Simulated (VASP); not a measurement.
These are PBEsol GGA, VASP's PBE PAW potentials (set 64) (plane waves; VASP 6.6.1) values and carry that method's errors.

The input files of a VASP run:

**KPOINTS**
```
Automatic mesh
0
Gamma
9 9 1
0 0 0
```

### POSCAR
```
GaSe
3.7479750
  0.9999998892   0.0000000584   0.0000000000
 -0.4999997566   0.8660252582   0.0000000000
  0.0000000000   0.0000000000   5.1926519443
Ga Se
2 2
Direct
  0.6666670000   0.3333330000   0.4376060756
  0.6666670000   0.3333330000   0.5623939244
  0.3333330000   0.6666670000   0.3774652805
  0.3333330000   0.6666670000   0.6225347195
```

### INCAR
```
ISMEAR = 0   # Gaussian
PREC = Accurate
EDIFF = 1E-7   # SCF stop (eV)
ENCUT = 400
LASPH = T
NEDOS = 1001   # DOS grid
NBANDS = 69
LCHARG = F
ALGO = Normal   # blocked Davidson
NELM = 100
LREAL = F
LWAVE = F
LOPTICS = T
LMAXMIX = 4   # l cut-off of mixed one-centre charges
CSHIFT = 0.1
SIGMA = 0.01   # width (eV)
SYSTEM = GaSe
GGA = PS   # PBEsol
```

POTCAR, in this order: Ga_d Se (PBE.64 set). Program: vasp_std.

The resulting files:

### OSZICAR
```
       N       E                     dE             d eps       ncg     rms          rms(c)
DAV:   1     0.325560764036E+03    0.32556E+03   -0.11912E+04  2060   0.460E+02
DAV:   2     0.385664691423E+02   -0.28699E+03   -0.25384E+03  1848   0.234E+02
DAV:   3    -0.143198856863E+02   -0.52886E+02   -0.51888E+02  1999   0.638E+01
DAV:   4    -0.168761343737E+02   -0.25562E+01   -0.25518E+01  1976   0.163E+01
DAV:   5    -0.169212388080E+02   -0.45104E-01   -0.45093E-01  2056   0.196E+00    0.531E+00
DAV:   6    -0.166633339252E+02    0.25790E+00   -0.20693E-01  2481   0.481E+00    0.320E+00
DAV:   7    -0.165957668634E+02    0.67567E-01   -0.14954E-01  2032   0.139E+00    0.439E-01
DAV:   8    -0.165962389855E+02   -0.47212E-03   -0.25128E-02  2072   0.693E-01    0.286E-01
DAV:   9    -0.165961596556E+02    0.79330E-04   -0.25277E-03  1944   0.185E-01    0.121E-01
DAV:  10    -0.165961481360E+02    0.11520E-04   -0.35403E-04  1944   0.726E-02    0.467E-02
DAV:  11    -0.165960653241E+02    0.82812E-04   -0.11765E-04  1923   0.365E-02    0.218E-02
DAV:  12    -0.165960708974E+02   -0.55733E-05   -0.25250E-05  1888   0.244E-02    0.119E-02
DAV:  13    -0.165961567516E+02   -0.85854E-04   -0.15012E-05  1830   0.112E-02    0.132E-02
DAV:  14    -0.165961754556E+02   -0.18704E-04   -0.20730E-06  1984   0.439E-03    0.636E-03
DAV:  15    -0.165962203383E+02   -0.44883E-04   -0.27707E-06  1788   0.624E-03    0.293E-03
DAV:  16    -0.165962416159E+02   -0.21278E-04   -0.30129E-07  1976   0.196E-03    0.188E-03
DAV:  17    -0.165962701840E+02   -0.28568E-04   -0.40514E-07  1793   0.177E-03    0.804E-04
DAV:  18    -0.165962852734E+02   -0.15089E-04   -0.18123E-07  1676   0.110E-03    0.682E-04
DAV:  19    -0.165962901952E+02   -0.49218E-05   -0.36686E-08  1697   0.417E-04    0.314E-04
DAV:  20    -0.165962913037E+02   -0.11086E-05   -0.78056E-09  1593   0.404E-04    0.426E-05
DAV:  21    -0.165962914695E+02   -0.16574E-06   -0.81448E-10  1723   0.122E-04    0.340E-05
DAV:  22    -0.165962914861E+02   -0.16577E-07   -0.15073E-10  1683   0.516E-05
   1 F= -.16596291E+02 E0= -.16596291E+02  d E =-.623014E-25
 imaginary and real dielectric function
```

OUTCAR:
```
------------------------ aborting loop because EDIFF is reached ----------------------------------------
  FORCE on cell =-STRESS in cart. coord.  units (eV):
  Direction    XX          YY          ZZ          XY          YZ          ZX
  --------------------------------------------------------------------------------------
  Total       -0.1649005     -0.1649005     -0.0339614     -0.0000000     -0.0000000     -0.0000000
  in kB       -1.1158937     -1.1158936     -0.2298191     -0.0000003     -0.0000000     -0.0000000
  external PRESSURE =      -0.8205355 kB  Pullay stress =       0.0000000 kB
  volume of cell :      236.76
      direct lattice vectors                 reciprocal lattice vectors
     3.747974585  0.000000219  0.000000000     0.266810765  0.154043218  0.000000000
    -1.873986588  3.245841017  0.000000000    -0.000000018  0.308086552  0.000000000
     0.000000000  0.000000000 19.461929671     0.000000000  0.000000000  0.051382366
 POSITION                                       TOTAL-FORCE (eV/Angst)
 -----------------------------------------------------------------------------------
      1.87399      1.08195      8.51666        -0.000000     -0.000000      0.009633
      1.87399      1.08195     10.94527         0.000000      0.000000     -0.009633
     -0.00000      2.16390      7.34620         0.000000      0.000000     -0.023108
     -0.00000      2.16390     12.11573        -0.000000      0.000000      0.023108
 -----------------------------------------------------------------------------------
    total drift:                               -0.000230      0.000151      0.000000
  FREE ENERGIE OF THE ION-ELECTRON SYSTEM (eV)
  ---------------------------------------------------
  free  energy   TOTEN  =       -16.5962914861 eV

  energy  without entropy=      -16.5962914861  energy(sigma->0) =      -16.59629149

 plasma frequency squared (from intraband transitions) (eV^2)
  --------------------------------------------------------------------------------------
       0.000       0.000       0.000
       0.000       0.000       0.000
       0.000       0.000       0.000

 plasma frequency squared (from interband transitions, int dw w eps(2)(w)) (eV^2)
  --------------------------------------------------------------------------------------
     111.163       0.000       0.000       0.000       0.000       0.000
       0.000      -0.000     111.163       0.000       0.000      -0.000
       0.000      -0.000       0.000       0.000     110.529       0.000
```
(Selected blocks of OUTCAR.)

The cell holds a wide vacuum, so values per volume refer to the whole cell. The dielectric response may not be converged in the k-mesh; for small gaps it tends to come out too large.

The cell is a sheet with vacuum, built from a generated structure.
